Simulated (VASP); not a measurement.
All values below come from PBEsol GGA with spin-orbit coupling, VASP's PBE PAW potentials (set 64) (plane waves; VASP).

VASP input:

INCAR:
```
# general
SYSTEM      =  SnS2
PREC        =  Accurate
ENCUT       =  400
LREAL       =  .False.
LASPH       =  .True.

# electronic loop
EDIFF       =  1E-6
NELM        =  100
ALGO        =  Normal
LMAXMIX     =  4

# smearing
ISMEAR      =  0
SIGMA       =  0.05

# functional
GGA         =  PS
GGA_COMPAT  =  .False.

# spin
MAGMOM      =  0 0 0 0 0 0 0 0 0
LSORBIT     =  .True.

# output
LWAVE       =  .False.
LCHARG      =  .False.
```

KPOINTS_OPT:
```
k-points along high-symmetry lines
5
Line-mode
Reciprocal
  0.000000   0.000000   0.000000 ! GAMMA
  0.500000  -0.000000   0.000000 ! M

  0.500000  -0.000000   0.000000 ! M
  0.333333   0.333333   0.000000 ! K

  0.333333   0.333333   0.000000 ! K
  0.000000   0.000000   0.000000 ! GAMMA

  0.000000   0.000000   0.000000 ! GAMMA
  0.000000   0.000000   0.500000 ! A

  0.000000   0.000000   0.500000 ! A
  0.500000  -0.000000   0.500000 ! L

  0.500000  -0.000000   0.500000 ! L
  0.333333   0.333333   0.500000 ! H

  0.333333   0.333333   0.500000 ! H
  0.000000   0.000000   0.500000 ! A

  0.500000  -0.000000   0.500000 ! L
  0.500000  -0.000000   0.000000 ! M

  0.333333   0.333333   0.500000 ! H
  0.333333   0.333333   0.000000 ! K
```

POSCAR:
```
SnS2
1
    1.8255565787    -3.1619570227     0.0000000000
    1.8255565787     3.1619570227     0.0000000000
    0.0000000000     0.0000000000     6.0440694758
Sn S
1 2
Direct
  0.0000000000   0.0000000000   0.0000000000
  0.3333330000   0.6666670000   0.2437935653
  0.6666670000   0.3333330000   0.7562064347
```

File KPOINTS:
```
Automatic mesh
0
gamma
 8 8 4
0 0 0
```

POTCAR, in this order: Sn_d S (PBE.64 set). Program: vasp_ncl.

What VASP printed:

### OSZICAR
```
       N       E                     dE             d eps       ncg     rms          rms(c)
DAV:   1     0.234788066080E+03    0.23479E+03   -0.10395E+04  2428   0.157E+03
DAV:   2     0.221230131056E+02   -0.21267E+03   -0.20484E+03  2456   0.428E+02
DAV:   3    -0.127952197089E+02   -0.34918E+02   -0.33863E+02  2900   0.162E+02
DAV:   4    -0.147024788677E+02   -0.19073E+01   -0.18928E+01  2872   0.407E+01
DAV:   5    -0.147703398366E+02   -0.67861E-01   -0.67795E-01  3668   0.758E+00    0.853E+00
DAV:   6    -0.143515656825E+02    0.41877E+00   -0.71231E-01  3314   0.122E+01    0.582E+00
DAV:   7    -0.143199125956E+02    0.31653E-01   -0.27993E-01  3218   0.410E+00    0.173E+00
DAV:   8    -0.143169306398E+02    0.29820E-02   -0.25151E-02  3268   0.179E+00    0.927E-01
DAV:   9    -0.143168078864E+02    0.12275E-03   -0.22301E-03  3236   0.396E-01    0.275E-01
DAV:  10    -0.143168017113E+02    0.61751E-05   -0.41628E-04  3396   0.214E-01    0.102E-01
DAV:  11    -0.143168099592E+02   -0.82479E-05   -0.12346E-04  2954   0.801E-02    0.401E-02
DAV:  12    -0.143168210348E+02   -0.11076E-04   -0.13764E-05  2710   0.328E-02    0.209E-02
DAV:  13    -0.143168213367E+02   -0.30190E-06   -0.12400E-06  2374   0.969E-03
   1 F= -.14316821E+02 E0= -.14316821E+02  d E =-.119660E-13  mag=    -0.0000     0.0000     0.0000
       N       E                     dE             ncg
       N       E                     dE             ncg
```

OUTCAR:
```
------------------------ aborting loop because EDIFF is reached ----------------------------------------
  FORCE on cell =-STRESS in cart. coord.  units (eV):
  Direction    XX          YY          ZZ          XY          YZ          ZX
  --------------------------------------------------------------------------------------
  Total       -0.0160359     -0.0160359      0.0111337      0.0000000      0.0000000      0.0000000
  in kB       -0.3682088     -0.3682089      0.2556453      0.0000000      0.0000000      0.0000000
  external PRESSURE =      -0.1602575 kB  Pullay stress =       0.0000000 kB
  volume of cell :       69.78
      direct lattice vectors                 reciprocal lattice vectors
     1.825556579 -3.161957023  0.000000000     0.273889074 -0.158129917  0.000000000
     1.825556579  3.161957023  0.000000000     0.273889074  0.158129917  0.000000000
     0.000000000  0.000000000  6.044069476     0.000000000  0.000000000  0.165451440
  FREE ENERGIE OF THE ION-ELECTRON SYSTEM (eV)
  ---------------------------------------------------
  free  energy   TOTEN  =       -14.3168213367 eV

  energy  without entropy=      -14.3168213367  energy(sigma->0) =      -14.31682134

 Ion:    1  E_soc:     -0.0873162

 Ion:    2  E_soc:     -0.0021891

 Ion:    3  E_soc:     -0.0021891
```
(Selected blocks of OUTCAR.)

Without a dispersion term in the relaxation, distances and binding between the weakly bound layers, chains or molecules are unreliable, and so is what depends on them.

The compound is SnS2 in the 1T layered structure. It was relaxed first.
